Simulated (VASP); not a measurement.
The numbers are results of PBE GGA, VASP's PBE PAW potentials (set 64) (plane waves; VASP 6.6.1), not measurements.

VASP ran on this input.

File POSCAR:
```
GaN(100) slab
1.0
  5.2405982398   0.0000000000   0.0000000000
  0.0000000000   3.2196550542   0.0000000000
  0.0000000000   0.0000000000  31.8692620081
Ga N
12 12
Cart
  0.0000000000   0.0000000000  23.3701122617
  2.6202991199   1.6098275271  22.4406771045
  0.0000000000   1.6098275271  20.5818067901
  2.6202991199   0.0000000000  19.6523716329
  0.0000000000   0.0000000000  17.7935013185
  2.6202991199   1.6098275271  16.8640661613
  0.0000000000   1.6098275271  15.0051958468
  2.6202991199   0.0000000000  14.0757606896
  0.0000000000   0.0000000000  12.2168903752
  2.6202991199   1.6098275271  11.2874552180
  0.0000000000   1.6098275271   9.4285849036
  2.6202991199   0.0000000000   8.4991497464
  1.9757055364   0.0000000000  23.3701122617
  4.5960046563   1.6098275271  22.4406771045
  1.9757055364   1.6098275271  20.5818067901
  4.5960046563   0.0000000000  19.6523716329
  1.9757055364   0.0000000000  17.7935013185
  4.5960046563   1.6098275271  16.8640661613
  1.9757055364   1.6098275271  15.0051958468
  4.5960046563   0.0000000000  14.0757606896
  1.9757055364   0.0000000000  12.2168903752
  4.5960046563   1.6098275271  11.2874552180
  1.9757055364   1.6098275271   9.4285849036
  4.5960046563   0.0000000000   8.4991497464
```

**KPOINTS**
```
Automatic mesh
0
Gamma
4 6 1
0 0 0
```

### INCAR
```
ALGO = Normal
DIPOL = 0.5 0.5 0.5
EDIFF = 1E-5
EDIFFG = -0.03
ENCUT = 450
GGA = PE
IBRION = 2
IDIPOL = 3
ISIF = 2
ISMEAR = 0
LASPH = T
LCHARG = F
LDIPOL = T
LMAXMIX = 4
LREAL = Auto
LWAVE = T
NELM = 100
NELMIN = 4
NSW = 50
PREC = Normal
SIGMA = 0.05
SYSTEM = GaN(100) slab
```

POTCAR, in this order: Ga_d N (PBE.64 set). Program: vasp_std.

Output

**OSZICAR**
```
...
DAV:   2    -0.142687343877E+03   -0.48684E-02   -0.52750E-02  4110   0.115E+00    0.838E-02
DAV:   3    -0.142687660286E+03   -0.31641E-03   -0.50578E-03  3920   0.417E-01    0.536E-02
DAV:   4    -0.142687623066E+03    0.37220E-04   -0.68350E-04  3960   0.447E-01    0.318E-02
DAV:   5    -0.142687649675E+03   -0.26609E-04   -0.57787E-04  4624   0.985E-02    0.152E-02
DAV:   6    -0.142687651273E+03   -0.15972E-05   -0.79753E-05  3568   0.111E-01
   9 F= -.14268765E+03 E0= -.14268765E+03  d E =-.188697E-01
       N       E                     dE             d eps       ncg     rms          rms(c)
DAV:   1    -0.142677651065E+03    0.99986E-02   -0.41433E+00  3206   0.648E+00    0.240E-01
DAV:   2    -0.142693634826E+03   -0.15984E-01   -0.16669E-01  4399   0.181E+00    0.133E-01
DAV:   3    -0.142694138016E+03   -0.50319E-03   -0.94770E-03  4096   0.524E-01    0.938E-02
DAV:   4    -0.142693974482E+03    0.16353E-03   -0.12372E-03  4056   0.484E-01    0.426E-02
DAV:   5    -0.142693993416E+03   -0.18933E-04   -0.82484E-04  4464   0.180E-01    0.225E-02
DAV:   6    -0.142694004261E+03   -0.10845E-04   -0.21476E-04  4096   0.104E-01    0.161E-02
DAV:   7    -0.142694006946E+03   -0.26852E-05   -0.28964E-05  2480   0.611E-02
  10 F= -.14269401E+03 E0= -.14269401E+03  d E =-.635567E-02
       N       E                     dE             d eps       ncg     rms          rms(c)
DAV:   1    -0.142693985120E+03    0.19140E-04   -0.15624E-02  3309   0.406E-01    0.163E-02
DAV:   2    -0.142694051474E+03   -0.66354E-04   -0.67734E-04  3908   0.142E-01    0.989E-03
DAV:   3    -0.142694057276E+03   -0.58019E-05   -0.69739E-05  3288   0.656E-02    0.648E-03
DAV:   4    -0.142694059739E+03   -0.24631E-05   -0.16544E-05  2279   0.408E-02
  11 F= -.14269406E+03 E0= -.14269406E+03  d E =-.640847E-02
       N       E                     dE             d eps       ncg     rms          rms(c)
DAV:   1    -0.142689258643E+03    0.47986E-02   -0.19063E+00  3204   0.434E+00    0.166E-01
DAV:   2    -0.142696621381E+03   -0.73627E-02   -0.76694E-02  4262   0.128E+00    0.914E-02
DAV:   3    -0.142696909885E+03   -0.28850E-03   -0.51852E-03  4072   0.454E-01    0.637E-02
DAV:   4    -0.142696827599E+03    0.82287E-04   -0.77334E-04  4072   0.468E-01    0.350E-02
DAV:   5    -0.142696835191E+03   -0.75919E-05   -0.55708E-04  4232   0.120E-01    0.153E-02
DAV:   6    -0.142696834759E+03    0.43201E-06   -0.46078E-05  3160   0.104E-01
  12 F= -.14269683E+03 E0= -.14269683E+03  d E =-.277502E-02
       N       E                     dE             d eps       ncg     rms          rms(c)
DAV:   1    -0.142696830328E+03    0.48624E-05   -0.10568E-02  3334   0.333E-01    0.144E-02
DAV:   2    -0.142696877855E+03   -0.47527E-04   -0.47933E-04  3926   0.126E-01    0.850E-03
DAV:   3    -0.142696881200E+03   -0.33443E-05   -0.41572E-05  2912   0.710E-02    0.480E-03
DAV:   4    -0.142696883662E+03   -0.24628E-05   -0.10367E-05  2000   0.360E-02
  13 F= -.14269688E+03 E0= -.14269688E+03  d E =-.282392E-02
       N       E                     dE             d eps       ncg     rms          rms(c)
DAV:   1    -0.142694553090E+03    0.23281E-02   -0.10342E+00  3211   0.330E+00    0.112E-01
DAV:   2    -0.142698564026E+03   -0.40109E-02   -0.41297E-02  4330   0.939E-01    0.596E-02
DAV:   3    -0.142698696680E+03   -0.13265E-03   -0.22222E-03  4144   0.281E-01    0.432E-02
DAV:   4    -0.142698655343E+03    0.41337E-04   -0.25717E-04  4176   0.299E-01    0.203E-02
DAV:   5    -0.142698668271E+03   -0.12928E-04   -0.23471E-04  4072   0.654E-02    0.117E-02
DAV:   6    -0.142698667914E+03    0.35706E-06   -0.31530E-05  2752   0.638E-02
  14 F= -.14269867E+03 E0= -.14269867E+03  d E =-.178425E-02
       N       E                     dE             d eps       ncg     rms          rms(c)
DAV:   1    -0.142698607366E+03    0.60905E-04   -0.53911E-02  3271   0.754E-01    0.282E-02
DAV:   2    -0.142698824666E+03   -0.21730E-03   -0.22121E-03  4460   0.208E-01    0.138E-02
DAV:   3    -0.142698830066E+03   -0.53996E-05   -0.92588E-05  3639   0.643E-02    0.989E-03
DAV:   4    -0.142698829146E+03    0.92019E-06   -0.11416E-05  2136   0.527E-02
  15 F= -.14269883E+03 E0= -.14269883E+03  d E =-.194548E-02
       N       E                     dE             d eps       ncg     rms          rms(c)
DAV:   1    -0.142698008461E+03    0.82161E-03   -0.21354E-01  3228   0.150E+00    0.518E-02
DAV:   2    -0.142698836171E+03   -0.82771E-03   -0.85026E-03  4450   0.422E-01    0.263E-02
DAV:   3    -0.142698861118E+03   -0.24947E-04   -0.41705E-04  4136   0.129E-01    0.190E-02
DAV:   4    -0.142698853486E+03    0.76322E-05   -0.44595E-05  3232   0.123E-01
  16 F= -.14269885E+03 E0= -.14269885E+03  d E =-.196982E-02
       N       E                     dE             d eps       ncg     rms          rms(c)
DAV:   1    -0.142698575858E+03    0.28526E-03   -0.78792E-02  3230   0.911E-01    0.309E-02
DAV:   2    -0.142698875142E+03   -0.29928E-03   -0.31252E-03  4212   0.286E-01    0.189E-02
DAV:   3    -0.142698890832E+03   -0.15690E-04   -0.24747E-04  3920   0.104E-01    0.136E-02
DAV:   4    -0.142698888010E+03    0.28216E-05   -0.31043E-05  2520   0.108E-01
  17 F= -.14269889E+03 E0= -.14269889E+03  d E =-.200435E-02
       N       E                     dE             d eps       ncg     rms          rms(c)
DAV:   1    -0.142697061739E+03    0.18291E-02   -0.79748E-01  3240   0.290E+00    0.101E-01
DAV:   2    -0.142700081870E+03   -0.30201E-02   -0.31284E-02  4448   0.795E-01    0.533E-02
DAV:   3    -0.142700161074E+03   -0.79204E-04   -0.15092E-03  4088   0.221E-01    0.383E-02
DAV:   4    -0.142700118556E+03    0.42517E-04   -0.19771E-04  4080   0.257E-01    0.143E-02
DAV:   5    -0.142700130046E+03   -0.11490E-04   -0.17691E-04  4008   0.646E-02    0.116E-02
DAV:   6    -0.142700129001E+03    0.10445E-05   -0.16623E-05  2120   0.327E-02
  18 F= -.14270013E+03 E0= -.14270013E+03  d E =-.124099E-02
       N       E                     dE             d eps       ncg     rms          rms(c)
DAV:   1    -0.142699790548E+03    0.33950E-03   -0.14685E-01  3259   0.124E+00    0.455E-02
DAV:   2    -0.142700357478E+03   -0.56693E-03   -0.58308E-03  4534   0.343E-01    0.218E-02
DAV:   3    -0.142700372125E+03   -0.14646E-04   -0.26900E-04  4056   0.114E-01    0.159E-02
DAV:   4    -0.142700365875E+03    0.62492E-05   -0.33439E-05  2888   0.995E-02
  19 F= -.14270037E+03 E0= -.14270037E+03  d E =-.147787E-02
       N       E                     dE             d eps       ncg     rms          rms(c)
DAV:   1    -0.142698114344E+03    0.22578E-02   -0.58399E-01  3256   0.248E+00    0.868E-02
DAV:   2    -0.142700318617E+03   -0.22043E-02   -0.22732E-02  4474   0.674E-01    0.430E-02
DAV:   3    -0.142700379694E+03   -0.61077E-04   -0.10838E-03  4112   0.203E-01    0.311E-02
DAV:   4    -0.142700353510E+03    0.26184E-04   -0.13328E-04  4016   0.211E-01    0.131E-02
DAV:   5    -0.142700361260E+03   -0.77499E-05   -0.12420E-04  3800   0.531E-02    0.966E-03
DAV:   6    -0.142700361298E+03   -0.38130E-07   -0.17886E-05  2112   0.335E-02
  20 F= -.14270036E+03 E0= -.14270036E+03  d E =-.147329E-02
       N       E                     dE             d eps       ncg     rms          rms(c)
DAV:   1    -0.142699277405E+03    0.10839E-02   -0.30727E-01  3241   0.180E+00    0.610E-02
DAV:   2    -0.142700411482E+03   -0.11341E-02   -0.11781E-02  4498   0.509E-01    0.335E-02
DAV:   3    -0.142700448629E+03   -0.37147E-04   -0.64299E-04  4032   0.154E-01    0.241E-02
DAV:   4    -0.142700433961E+03    0.14668E-04   -0.78541E-05  3800   0.179E-01    0.999E-03
DAV:   5    -0.142700439912E+03   -0.59514E-05   -0.80546E-05  3632   0.365E-02
  21 F= -.14270044E+03 E0= -.14270044E+03  d E =-.155190E-02
```

**OUTCAR**
```
------------------------ aborting loop because EDIFF is reached ----------------------------------------
  FORCE on cell =-STRESS in cart. coord.  units (eV):
  Direction    XX          YY          ZZ          XY          YZ          ZX
  --------------------------------------------------------------------------------------
  Total        0.9683586      1.3971606     -2.5436210      0.0000000      0.0000000      0.0000000
  in kB        2.8852575      4.1628876     -7.5788054      0.0000000      0.0000000      0.0000000
  external PRESSURE =      -0.1768868 kB  Pullay stress =       0.0000000 kB
  volume of cell :      537.73
      direct lattice vectors                 reciprocal lattice vectors
     5.240598240  0.000000000  0.000000000     0.190817909  0.000000000  0.000000000
     0.000000000  3.219655054  0.000000000     0.000000000  0.310592279  0.000000000
     0.000000000  0.000000000 31.869262008     0.000000000  0.000000000  0.031378198
  FREE ENERGIE OF THE ION-ELECTRON SYSTEM (eV)
  ---------------------------------------------------
  free  energy   TOTEN  =      -142.7004399124 eV

  energy  without entropy=     -142.7004399124  energy(sigma->0) =     -142.70043991

 reached required accuracy - stopping structural energy minimisation
```
(Selected blocks of OUTCAR.)

### CONTCAR
```
GaN(100) slab
   1.00000000000000
     5.2405982397999997    0.0000000000000000    0.0000000000000000
     0.0000000000000000    3.2196550542000000    0.0000000000000000
     0.0000000000000000    0.0000000000000000   31.8692620081000015
  Ga              N
    12    12
Direct
     0.0277496952854094    0.0000000000000000    0.7250259943455953
     0.4921278086269972    0.5000000000000000    0.7079555025356130
     0.0017813605557155    0.5000000000000000    0.6446804558020635
     0.4958135779615782    0.0000000000000000    0.6175510564853888
     0.0003381906556150    0.0000000000000000    0.5581426291322079
     0.4993774653309820    0.5000000000000000    0.5294496057588902
     0.9993774653309824    0.5000000000000000    0.4705503942411096
     0.5003381906556150    0.0000000000000000    0.4418573708677921
     0.9958135779615782    0.0000000000000000    0.3824489435146113
     0.5017813605557155    0.5000000000000000    0.3553195441979368
     0.9921278086269976    0.5000000000000000    0.2920444974643871
     0.5277496952854094    0.0000000000000000    0.2749740056544046
     0.3729607248901409    0.0000000000000000    0.7333327327019468
     0.8681105093520509    0.5000000000000000    0.7052669343796942
     0.3760276020714939    0.5000000000000000    0.6462365224180270
     0.8743470659872651    0.0000000000000000    0.6168246555247222
     0.3766116702766528    0.0000000000000000    0.5585131492674253
     0.8767543290061131    0.5000000000000000    0.5291921589503057
     0.3767543290061132    0.5000000000000000    0.4708078410496943
     0.8766116702766531    0.0000000000000000    0.4414868507325746
     0.3743470659872654    0.0000000000000000    0.3831753444752779
     0.8760276020714939    0.5000000000000000    0.3537634775819728
     0.3681105093520513    0.5000000000000000    0.2947330656203057
     0.8729607248901410    0.0000000000000000    0.2666672672980528
```

At this cut-off the stress carries a Pulay error, which pulls relaxed volumes low.

The cell is a thin slab with vacuum, built from GaN (wurtzite): (100) face.
